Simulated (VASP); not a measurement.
These are PBE GGA, VASP's PBE PAW potentials (set 64) (plane waves; VASP) values and carry that method's errors.

Input for VASP

**POSCAR**
```
Zr
1
    3.2239290000     0.0000000000     0.0000000000
   -1.6119650000     2.7920050000     0.0000000000
    0.0000000000     0.0000000000    10.3730150000
Zr
4
Direct
 -0.0087000000   0.0159810000  -0.0010610000
 -0.0016230000  -0.0010750000   0.5012690000
  0.3453990000   0.6551500000   0.2507340000
  0.6649240000   0.3299440000   0.7490580000
```

File KPOINTS:
```
Automatic
0
gamma
11 11 3
```

### INCAR
```
ISMEAR = 0
ALGO = Normal
LREAL = .False.   ! projection in real space or not
SIGMA = 0.1   ! width (eV)
NELM = 100   ! most electronic steps
ISIF = 2   ! forces and stress, cell fixed
EDIFF = 1E-6   ! SCF stop (eV)
LWAVE = .False.
ENCUT = 300
LCHARG = .False.
PREC = Accurate
LMAXMIX = 4   ! l cut-off of mixed one-centre charges
GGA = PE   ! PBE
LASPH = .True.   ! aspherical one-centre terms
SYSTEM = Zr
```

POTCAR, in this order: Zr_sv (PBE.64 set). Program: vasp_std.

At this cut-off the stress carries a Pulay error, which pulls relaxed volumes low.

Q: What does the run give for the energy per atom (σ→0), largest force, band gap (on the k-mesh)?

A: 
```
Quantity                                                     Value
------------------------  ----------------------------------------
energy per atom (σ→0)                               -8.463 eV/atom
band gap (on the k-mesh)  none (metal, semimetal or under 0.01 eV)
largest force                                           0.074 eV/Å
```

### OSZICAR
```
...
DAV:   9    -0.338773937587E+02   -0.57550E-02   -0.87456E-02 15796   0.202E+00    0.629E-01
DAV:  10    -0.338736473382E+02    0.37464E-02   -0.75992E-02 13264   0.173E+00    0.253E-01
DAV:  11    -0.338719147448E+02    0.17326E-02   -0.10575E-02 14136   0.754E-01    0.654E-02
DAV:  12    -0.338718222631E+02    0.92482E-04   -0.85500E-04 13472   0.209E-01    0.377E-02
DAV:  13    -0.338718109073E+02    0.11356E-04   -0.83996E-05 13820   0.633E-02    0.143E-02
DAV:  14    -0.338718095844E+02    0.13229E-05   -0.82986E-06 12448   0.217E-02    0.611E-03
DAV:  15    -0.338718088588E+02    0.72558E-06   -0.80684E-07  7324   0.696E-03
   1 F= -.33871809E+02 E0= -.33853671E+02  d E =-.362752E-01
```

The structure was generated: Zr was put into an ordered model structure, which need not be its known phase. The cell was not relaxed at this level, atoms are displaced from their ideal sites.
